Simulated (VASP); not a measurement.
# MgSnO2 (C2/c) in VASP: notebook

One crystal, MgSnO2, is run at these levels: PBE; tasks: equation of state.

All numbers are computed with VASP 6.6.1; they aren't measurements. Logs are shortened: lines on timing, memory, paths and dates and some standing lists are left out, and cuts for length are marked.

**1. The structure**

Symmetry: C2/c, No. 15, monoclinic system. Conventional cell: a = 7.801 Å, b = 7.565 Å, c = 5.563 Å, α = 90.00°, β = 127.15°, γ = 90.00°. Around Mg (site symmetry 2) lie 4 O at 1.96 to 2.06 Å. Sn (site symmetry 2) has 4 O at 2.13 to 2.45 Å as nearest neighbours. Around O (site symmetry 1) lie 2 Mg at 1.96 to 2.06 Å and 1 Sn at 2.13 Å.

The cell was built by a generator and needn't be a form met in nature.

**2. Equation of state, PBE, 16.35 Å³/atom**

The input, INCAR:

```
PREC = Accurate
ENCUT = 520
EDIFF = 1E-6
ISMEAR = 0
SIGMA = 0.03
LREAL = False
LASPH = True
NELM = 100
ALGO = Normal
ISIF = 4
LWAVE = False
LCHARG = False
GGA = PE
IBRION = 2
NSW = 30
EDIFFG = -0.02
KPAR = 4
```

The input, KPOINTS:

```
regular mesh
0
Gamma
  6 6 6
```

The input, POSCAR:

```
MgSnO2
1.0
    3.9006110000     -3.7823000000      0.0000000000
    3.9006110000      3.7823000000      0.0000000000
   -3.3594880000      0.0000000000      4.4338140000
Mg Sn O
2 2 4
Direct
    0.5447560000      0.4552440000      0.2500000000
    0.4552440000      0.5447560000      0.7500000000
    0.8654460000      0.1345540000      0.7500000000
    0.1345540000      0.8654460000      0.2500000000
    0.2205120000      0.5287410000      0.9318340000
    0.4712590000      0.7794880000      0.5681660000
    0.5287410000      0.2205120000      0.4318340000
    0.7794880000      0.4712590000      0.0681660000
```

Potentials or basis: VASP PAW PBE potentials, release 64 (Mg, Sn_d, O).

Launch:

```console
> cat potpaw_PBE.64/Mg/POTCAR potpaw_PBE.64/Sn_d/POTCAR potpaw_PBE.64/O/POTCAR > POTCAR
> mpirun -np 4 vasp_std > vasp.out
```

OUTCAR:

```text
PREC = Accurate
   ENCUT = 520
   EDIFF = 1E-6
   ISMEAR = 0
   LREAL = False
   LASPH = True
   NELM = 100
   ISIF = 4
   GGA = PE
   IBRION = 2
   NSW = 30
   EDIFFG = -0.02

 ion  position               nearest neighbor table
   1  0.545  0.455  0.250-   7 1.96   8 1.96   5 2.06   6 2.06   2 2.86   2 2.86   4 3.10   3 3.42
                             3 3.42   3 3.69   3 3.69
   2  0.455  0.545  0.750-   5 1.96   6 1.96   7 2.06   8 2.06   1 2.86   1 2.86   3 3.10   4 3.42
                             4 3.42   4 3.69   4 3.69
   3  0.865  0.135  0.750-   7 2.13   8 2.13   5 2.45   6 2.45   2 3.10   1 3.42   1 3.42   4 3.45
                             4 3.45   4 3.59   4 3.59   1 3.69   1 3.69
   4  0.135  0.865  0.250-   5 2.13   6 2.13   7 2.45   8 2.45   1 3.10   2 3.42   2 3.42   3 3.45
                             3 3.45   3 3.59   3 3.59   2 3.69   2 3.69
   5  0.221  0.529  0.932-   2 1.96   1 2.06   4 2.13   3 2.45
   6  0.471  0.779  0.568-   2 1.96   1 2.06   4 2.13   3 2.45
   7  0.529  0.221  0.432-   1 1.96   2 2.06   3 2.13   4 2.45
   8  0.779  0.471  0.068-   1 1.96   2 2.06   3 2.13   4 2.45

  LATTYP: Found a base centered monoclinic cell.
 ALAT       =     7.8012220000
 B/A-ratio  =     0.9696685981
 C/A-ratio  =     0.7130691831
 COS(beta)  =    -0.6039191338

  Lattice vectors:

 A1 = (   3.9006110000,  -3.7823000000,   0.0000000000)
 A2 = (   3.9006110000,   3.7823000000,   0.0000000000)
 A3 = (  -3.3594880000,   0.0000000000,   4.4338140000)

Analysis of symmetry for initial positions (statically):
=====================================================================
 Subroutine PRICEL returns:
 Original cell was already a primitive cell.

 Routine SETGRP: Setting up the symmetry group for a
 base centered monoclinic supercell.

 Subroutine GETGRP returns: Found  4 space group operations
 (whereof  2 operations were pure point group operations)
 out of a pool of  4 trial point group operations.

The static configuration has the point symmetry S_2 .
 The point group associated with its full space group is C_2h.

Analysis of symmetry for dynamics (positions and initial velocities):
=====================================================================
 Subroutine PRICEL returns:
 Original cell was already a primitive cell.

 Routine SETGRP: Setting up the symmetry group for a
 base centered monoclinic supercell.

 Subroutine GETGRP returns: Found  4 space group operations
 (whereof  2 operations were pure point group operations)
 out of a pool of  4 trial point group operations.

The dynamic configuration has the point symmetry S_2 .
 The point group associated with its full space group is C_2h.

 Subroutine INISYM returns: Found  4 space group operations
 (whereof  2 operations are pure point group operations),
 and found     1 'primitive' translations

----------------------------------------------------------------------------------------

                                     Primitive cell

  volume of cell :     130.8266

  direct lattice vectors                    reciprocal lattice vectors
     3.900611000 -3.782300000  0.000000000     0.128185046 -0.132194696  0.097125437
     3.900611000  3.782300000  0.000000000     0.128185046  0.132194696  0.097125437
    -3.359488000  0.000000000  4.433814000     0.000000000  0.000000000  0.225539457

  length of vectors
     5.433282568  5.433282568  5.562810999     0.208183079  0.208183079  0.225539457

  position of ions in fractional coordinates (direct lattice)
     0.544756000  0.455244000  0.250000000
     0.455244000  0.544756000  0.750000000
     0.865446000  0.134554000  0.750000000
     0.134554000  0.865446000  0.250000000
     0.220512000  0.528741000  0.931834000
     0.471259000  0.779488000  0.568166000
     0.528741000  0.220512000  0.431834000
     0.779488000  0.471259000  0.068166000

  ion indices of the primitive-cell ions
   primitive index   ion index
                 1           1
                 2           2
                 3           3
                 4           4
                 5           5
                 6           6
                 7           7
                 8           8

----------------------------------------------------------------------------------------

 KPOINTS: regular mesh

Automatic generation of k-mesh.
 Grid dimensions read from file:
 generate k-points for:    6    6    6

 Generating k-lattice:

  Cartesian coordinates                     Fractional coordinates (reciprocal lattice)
     0.021364174 -0.022032449  0.016187573     0.166666667  0.000000000 -0.000000000
     0.021364174  0.022032449  0.016187573     0.000000000  0.166666667 -0.000000000
     0.000000000  0.000000000  0.037589909     0.000000000  0.000000000  0.166666667

  Length of vectors
     0.034697180  0.034697180  0.037589909

  Shift w.r.t. Gamma in fractional coordinates (k-lattice)
     0.000000000  0.000000000  0.000000000

 Subroutine IBZKPT returns following result:
 ===========================================

 Found     68 irreducible k-points:

 Following reciprocal coordinates:
            Coordinates               Weight
  0.000000  0.000000  0.000000      1.000000
  0.166667  0.000000  0.000000      4.000000
  0.333333  0.000000 -0.000000      4.000000
  0.500000  0.000000  0.000000      2.000000
  0.166667  0.166667  0.000000      2.000000
  0.333333  0.166667  0.000000      4.000000
[... 16 lines left out ...]
 -0.333333  0.166667  0.166667      4.000000
 -0.166667  0.166667  0.166667      4.000000
 [... further k-points ...]
   k-points           NKPTS =     68   k-points in BZ     NKDIM =     68   number of bands    NBANDS=     33
   number of dos      NEDOS =    301   number of ions     NIONS =      8
   total plane-waves  NPLWV =  67200
   dimension x,y,z NGX =    40 NGY =   40 NGZ =   42
   dimension x,y,z NGXF=    80 NGYF=   80 NGZF=   84
   ions per type =               2   2   4
   NGX,Y,Z   is equivalent  to a cutoff of  12.24, 12.24, 12.55 a.u.
   NGXF,Y,Z  is equivalent  to a cutoff of  24.48, 24.48, 25.10 a.u.
 SYSTEM =  unknown system
   PREC   = accura    normal or accurate (medium, high low for compatibility)
   ISTART =      0    job   : 0-new  1-cont  2-samecut
   ICHARG =      2    charge: 1-file 2-atom 10-const
   ISPIN  =      1    spin polarized calculation?
   LNONCOLLINEAR =      F non collinear calculations
   LSORBIT =      F    spin-orbit coupling
   LASPH  =      T    aspherical Exc in radial PAW
   ENCUT  =  520.0 eV  38.22 Ry    6.18 a.u.  10.10 10.10 10.34*2*pi/ulx,y,z
   NELM   =    100;   NELMIN=  2; NELMDL= -5     # of ELM steps
   EDIFF  = 0.1E-05   stopping-criterion for ELM
   LREAL  =      F    real-space projection
   EDIFFG = -.2E-01   stopping-criterion for IOM
   NSW    =     30    number of steps for IOM
   IBRION =      2    ionic relax: 0-MD 1-quasi-New 2-CG
   NFREE  =      1    steps in history (QN), initial steepest desc. (CG)
   ISIF   =      4    stress and relaxation
   ISYM   =      2    0-nonsym 1-usesym 2-fastsym
   POTIM  = 0.5000    time-step for ionic-motion
   TEBEG  =    0.0;   TEEND  =   0.0 temperature during run
   PSTRESS=    0.0 pullay stress
   NELECT =      56.0000    total number of electrons
   NUPDOWN=      -1.0000    fix difference up-down
   EMIN   =  10.00;   EMAX   =-10.00  energy-range for DOS
   EFERMI =   0.00;   METHOD = LEGACY
   ISMEAR =     0;   SIGMA  =   0.03  broadening in eV -4-tet -1-fermi 0-gaus
   EFERMI_NEDOS =   21; number of points for ismear=-14 and -15
   IALGO  =     38    algorithm
   IMIX   =      4    mixing-type and parameters
     AMIX     =   0.40;   BMIX     =  1.00
     AMIX_MAG =   1.60;   BMIX_MAG =  1.00
  volume/ion in A,a.u.               =      16.35       110.36
  Fermi-wavevector in a.u.,A,eV,Ry     =   1.233783  2.331512 20.711070  1.522221
  Thomas-Fermi vector in A             =   2.368500
   LORBIT       =      0    0 simple, 1 ext, 2 COOP (PROOUT), +10 PAW based schemes
   GGA     = PE    functional components
   LHFCALC =     F    Hartree Fock is set to
   AEXX    =    0.0000 exact exchange contribution
   IVDW    =     0    specifies the selected vdW correction
   LEPSILON=     F    determine dielectric tensor
   LRPA    =     F    only Hartree local field effects (RPA)
 conjugate gradient relaxation of ions
 non-spin polarized calculation
 Gauss-broadening in eV      SIGMA  =   0.03
  energy-cutoff  :      520.00
  volume of cell :      130.83
 maximum number of plane-waves:      3558
   NGX = 21   NGY = 21   NGZ = 21

 number of electron      55.9999996 magnetization

 Free energy of the ion-electron system (eV)
  ---------------------------------------------------
  ext. energy  EPLUGINS =         0.00000000
  ---------------------------------------------------
  free energy    TOTEN  =       -45.13969873 eV

  energy without entropy =      -45.13969873  energy(sigma->0) =      -45.13969873

 E-fermi :   4.3695     XC(G=0):  -9.4321

 val. band max:        4.2323189628   @ k =  -0.1667   0.1667   0.0000
 cond. band min:       5.3014445669   @ k =   0.5000   0.5000   0.0000
 fundamental gap:      1.0691256041
 Fermi energy:         4.3694581312

 k-point     1 :       0.0000    0.0000    0.0000
  band No.  band energies     occupation
      1     -16.7968      2.00000
      2     -16.7782      2.00000
      3     -16.6956      2.00000
      4     -16.6563      2.00000
      5     -16.6105      2.00000
      6     -16.5879      2.00000
[... 25 lines left out ...]
     32       8.8947      0.00000
     33       9.6388      0.00000

 k-point     2 :       0.1667    0.0000    0.0000
  band No.  band energies     occupation
      1     -16.8160      2.00000
      2     -16.7467      2.00000
      3     -16.7216      2.00000
      4     -16.6436      2.00000
      5     -16.6109      2.00000
      6     -16.5887      2.00000
[... 25 lines left out ...]
     32       9.2999      0.00000
     33       9.6607      0.00000
[... 754 lines left out ...]
     32       8.7086      0.00000
     33       9.4016      0.00000

 k-point    24 :      -0.1667    0.1667    0.1667
  band No.  band energies     occupation
      1     -16.8149      2.00000
      2     -16.7442      2.00000
      3     -16.7301      2.00000
      4     -16.6402      2.00000
      5     -16.6125      2.00000
      6     -16.5869      2.00000
[... 25 lines left out ...]
     32       8.8391      0.00000
     33       9.6305      0.00000

 [... further k-points ...]

------------------------ aborting loop because EDIFF is reached ----------------------------------------

  FORCE on cell =-STRESS in cart. coord.  units (eV):
  Direction    XX          YY          ZZ          XY          YZ          ZX
  --------------------------------------------------------------------------------------
  -------------------------------------------------------------------------------------
  Total        0.0242738      0.3213963      0.1886935      0.0000000      0.0000000      0.0365275
  in kB        0.2972706      3.9360028      2.3108485      0.0000000      0.0000000      0.4473361
  external PRESSURE =       2.1813740 kB  Pullay stress =       0.0000000 kB

 VOLUME and BASIS-vectors are now :
 -----------------------------------------------------------------------------
  energy-cutoff  :      520.00
  volume of cell :      130.83
      direct lattice vectors                 reciprocal lattice vectors
     3.900611000 -3.782300000  0.000000000     0.128185046 -0.132194696  0.097125437
     3.900611000  3.782300000  0.000000000     0.128185046  0.132194696  0.097125437
    -3.359488000  0.000000000  4.433814000     0.000000000  0.000000000  0.225539457

 POSITION                                       TOTAL-FORCE (eV/Angst)
 -----------------------------------------------------------------------------------
      3.06074     -0.33856      1.10845         0.000000      0.007224      0.000000
      1.38099      0.33856      3.32536         0.000000     -0.007224      0.000000
      1.38099     -2.76445      3.32536         0.000000      0.008038     -0.000000
      3.06074      2.76445      1.10845         0.000000     -0.008038      0.000000
     -0.20794      1.16581      4.13158        -0.003165     -0.004964      0.005474
      2.96993      1.16581      2.51914         0.003165     -0.004964     -0.005474
      1.47180     -1.16581      1.91467        -0.003165      0.004964      0.005474
      4.64967     -1.16581      0.30224         0.003165      0.004964     -0.005474
 -----------------------------------------------------------------------------------
    total drift:                               -0.000000     -0.000000      0.000000

  FREE ENERGIE OF THE ION-ELECTRON SYSTEM (eV)
  ---------------------------------------------------
  free  energy   TOTEN  =       -45.1396987272 eV

  energy  without entropy=      -45.1396987272  energy(sigma->0) =      -45.13969873

 reached required accuracy - stopping structural energy minimisation
```

It took 60 s on 4 MPI ranks of Intel Xeon 6975P-C (Granite Rapids), shared host; peak memory 0.42 GiB.

What came out:

```yaml
Free_energy: -45.1397 eV
Pressure: 0.2 GPa
Largest_force: 0.008 eV/Å
Band_gap_on_the_k_mesh: 1.07 eV, indirect (least direct gap 1.31 eV)
```

Caveat: spin-orbit coupling is left out, which moves the levels of the heavy elements.

**3. Equation of state, PBE, 15.86 Å³/atom (volume scaled by 0.97)**

INCAR is that of step 2.

KPOINTS is that of step 2.

POSCAR, as its differences from that of step 2:

```diff
@@ -2,5 +2,5 @@
 1.0
-    3.9006110000     -3.7823000000      0.0000000000
-    3.9006110000      3.7823000000      0.0000000000
-   -3.3594880000      0.0000000000      4.4338140000
+    3.8612081949     -3.7440923372      0.0000000000
+    3.8612081949      3.7440923372      0.0000000000
+   -3.3255514575      0.0000000000      4.3890249378
 Mg Sn O
```

Potentials or basis: VASP PAW PBE potentials, release 64 (Mg, Sn_d, O).

Launch:

```console
> cat potpaw_PBE.64/Mg/POTCAR potpaw_PBE.64/Sn_d/POTCAR potpaw_PBE.64/O/POTCAR > POTCAR
> mpirun -np 4 vasp_std > vasp.out
```

It took 3.5 min on 4 MPI ranks of Intel Xeon 6975P-C (Granite Rapids), shared host; peak memory 0.43 GiB.

It converged, with:

```
Free energy            : -45.1146 eV
Pressure               : 1.5 GPa
Largest force          : 0.017 eV/Å
Band gap on the k mesh : 0.95 eV, indirect (least direct gap 1.14 eV)
```

Caveat: spin-orbit coupling is left out, which moves the levels of the heavy elements.

**4. Equation of state, PBE, 16.84 Å³/atom (volume scaled by 1.03)**

INCAR is that of step 3.

KPOINTS is that of step 3.

POSCAR, as its differences from that of step 3:

```diff
@@ -2,5 +2,5 @@
 1.0
-    3.8612081949     -3.7440923372      0.0000000000
-    3.8612081949      3.7440923372      0.0000000000
-   -3.3255514575      0.0000000000      4.3890249378
+    3.9392334227     -3.8197509505      0.0000000000
+    3.9392334227      3.8197509505      0.0000000000
+   -3.3927524208      0.0000000000      4.4777160037
 Mg Sn O
```

Launch:

```console
> cat potpaw_PBE.64/Mg/POTCAR potpaw_PBE.64/Sn_d/POTCAR potpaw_PBE.64/O/POTCAR > POTCAR
> mpirun -np 4 vasp_std > vasp.out
```

Wall time 6.7 min (4 MPI ranks of Intel Xeon 6975P-C (Granite Rapids), shared host); peak memory 0.45 GiB.

It converged, with:

```
Free energy            : -45.1437 eV
Pressure               : -0.4 GPa
Largest force          : 0.011 eV/Å
Band gap on the k mesh : 1.14 eV, indirect (least direct gap 1.51 eV)
```

Caveat: spin-orbit coupling is left out, which moves the levels of the heavy elements.

**5. Equation of state, PBE, 15.37 Å³/atom (volume scaled by 0.94)**

INCAR is that of step 4.

KPOINTS is that of step 4.

POSCAR, as its differences from that of step 4:

```diff
@@ -2,5 +2,5 @@
 1.0
-    3.9392334227     -3.8197509505      0.0000000000
-    3.9392334227      3.8197509505      0.0000000000
-   -3.3927524208      0.0000000000      4.4777160037
+    3.8209843511     -3.7050885390      0.0000000000
+    3.8209843511      3.7050885390      0.0000000000
+   -3.2909077772      0.0000000000      4.3433026030
 Mg Sn O
```

Launch:

```console
> cat potpaw_PBE.64/Mg/POTCAR potpaw_PBE.64/Sn_d/POTCAR potpaw_PBE.64/O/POTCAR > POTCAR
> mpirun -np 4 vasp_std > vasp.out
```

It took 5.6 min on 4 MPI ranks of Intel Xeon 6975P-C (Granite Rapids), shared host; peak memory 0.43 GiB.

The run converged. Its results:

```
Free energy            : -45.0645 eV
Pressure               : 2.5 GPa
Largest force          : 0.017 eV/Å
Band gap on the k mesh : 0.81 eV, indirect (least direct gap 0.92 eV)
```

Caveat: spin-orbit coupling is left out, which moves the levels of the heavy elements.

**6. Equation of state, PBE, 17.33 Å³/atom (volume scaled by 1.06)**

INCAR is that of step 5.

KPOINTS is that of step 5.

POSCAR, as its differences from that of step 5:

```diff
@@ -2,5 +2,5 @@
 1.0
-    3.8209843511     -3.7050885390      0.0000000000
-    3.8209843511      3.7050885390      0.0000000000
-   -3.2909077772      0.0000000000      4.3433026030
+    3.9771129909     -3.8564815782      0.0000000000
+    3.9771129909      3.8564815782      0.0000000000
+   -3.4253770416      0.0000000000      4.5207736066
 Mg Sn O
```

Potentials or basis: VASP PAW PBE potentials, release 64 (Mg, Sn_d, O).

Launch:

```console
> cat potpaw_PBE.64/Mg/POTCAR potpaw_PBE.64/Sn_d/POTCAR potpaw_PBE.64/O/POTCAR > POTCAR
> mpirun -np 4 vasp_std > vasp.out
```

Run time: 5.8 min. Hardware: 4 MPI ranks of Intel Xeon 6975P-C (Granite Rapids), shared host; peak memory 0.46 GiB.

The run converged. Its results:

```yaml
Free_energy: -45.1284 eV
Pressure: -1.1 GPa
Largest_force: 0.017 eV/Å
Band_gap_on_the_k_mesh: 1.25 eV, indirect (least direct gap 1.69 eV)
```

Caveat: spin-orbit coupling is left out, which moves the levels of the heavy elements.

**7. Equation of state, PBE, 14.88 Å³/atom (volume scaled by 0.91)**

INCAR is that of step 6.

KPOINTS is that of step 6.

POSCAR, as its differences from that of step 6:

```diff
@@ -2,5 +2,5 @@
 1.0
-    3.9771129909     -3.8564815782      0.0000000000
-    3.9771129909      3.8564815782      0.0000000000
-   -3.4253770416      0.0000000000      4.5207736066
+    3.7798953134     -3.6652457894      0.0000000000
+    3.7798953134      3.6652457894      0.0000000000
+   -3.2555189294      0.0000000000      4.2965968047
 Mg Sn O
```

Launch:

```console
> cat potpaw_PBE.64/Mg/POTCAR potpaw_PBE.64/Sn_d/POTCAR potpaw_PBE.64/O/POTCAR > POTCAR
> mpirun -np 4 vasp_std > vasp.out
```

Run time: 4.5 min. Hardware: 4 MPI ranks of Intel Xeon 6975P-C (Granite Rapids), shared host; peak memory 0.41 GiB.

It converged, with:

| Property | Result |
| --- | --- |
| Free energy | -44.9852 eV |
| Pressure | 3.7 GPa |
| Largest force | 0.014 eV/Å |
| Band gap on the k mesh | 0.65 eV, indirect (least direct gap 0.72 eV) |

Caveat: spin-orbit coupling is left out, which moves the levels of the heavy elements.

**8. Equation of state, PBE, 17.83 Å³/atom (volume scaled by 1.09)**

INCAR is that of step 7.

KPOINTS is that of step 7.

POSCAR, as its differences from that of step 7:

```diff
@@ -2,5 +2,5 @@
 1.0
-    3.7798953134     -3.6652457894      0.0000000000
-    3.7798953134      3.6652457894      0.0000000000
-   -3.2555189294      0.0000000000      4.2965968047
+    4.0142844257     -3.8925255513      0.0000000000
+    4.0142844257      3.8925255513      0.0000000000
+   -3.4573917667      0.0000000000      4.5630262763
 Mg Sn O
```

Launch:

```console
> cat potpaw_PBE.64/Mg/POTCAR potpaw_PBE.64/Sn_d/POTCAR potpaw_PBE.64/O/POTCAR > POTCAR
> mpirun -np 4 vasp_std > vasp.out
```

It took 7.3 min on 4 MPI ranks of Intel Xeon 6975P-C (Granite Rapids), shared host; peak memory 0.49 GiB.

It converged, with:

- Free energy: -45.0978 eV
- Pressure: -1.7 GPa
- Largest force: 0.016 eV/Å
- Band gap on the k mesh: 1.38 eV, indirect (least direct gap 1.86 eV)

Caveat: spin-orbit coupling is left out, which moves the levels of the heavy elements.
